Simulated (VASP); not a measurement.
The system is RuF2.

```xyz
3
Lattice="0.0000 2.4087 2.4087 2.4087 0.0000 2.4087 2.4087 2.4087 0.0000" Properties=species:S:1:pos:R:3 pbc="T T T"
Ru    0.0000    0.0000    0.0000
F     1.2044    1.2044    1.2044
F     3.6131    3.6131    3.6131
```

The cell comes from a database or a generator and needn't be the stable form of this composition.

Base run:

```yaml
Program: VASP 6.6.1
Functional: PBE
Potentials_or_basis: VASP PAW PBE potentials, release 64 (Ru_pv, F)
Cutoff: 520 eV
k_mesh: 7 × 7 × 7
Occupations: gaussian, width 0.05 eV
Spin: collinear spin, ferromagnetic start
Starting_moments: "[1.0, 0.0, 0.0] μB"
Hubbard_terms: Ru d U = 4 eV
```

Its results: band gap on the k mesh none (metal or under the smearing width); pressure 71.9 GPa; net moment 2.00 μB per cell; site moments Ru +1.88; F +0.03 μB.

Q: The run is repeated on the same cell with these changes: hubbard terms from Ru d U = 4 eV to Ru d U = 3 eV. What comes out?

A: Band gap on the k mesh none (metal or under the smearing width); pressure 71.1 GPa; net moment 2.00 μB per cell; site moments Ru +1.85; F +0.04 μB.

Caveats: the pressure on the cell as given is tens of GPa.

Run times: two timed runs behind this (PBE+U single point; inputs of 3 atoms) took 31 s of wall time each, on one MPI rank of Intel Xeon Platinum 8375C (Ice Lake). Launch command: `mpirun -np 1 vasp_std > vasp.out`. The hosts were shared with other jobs.
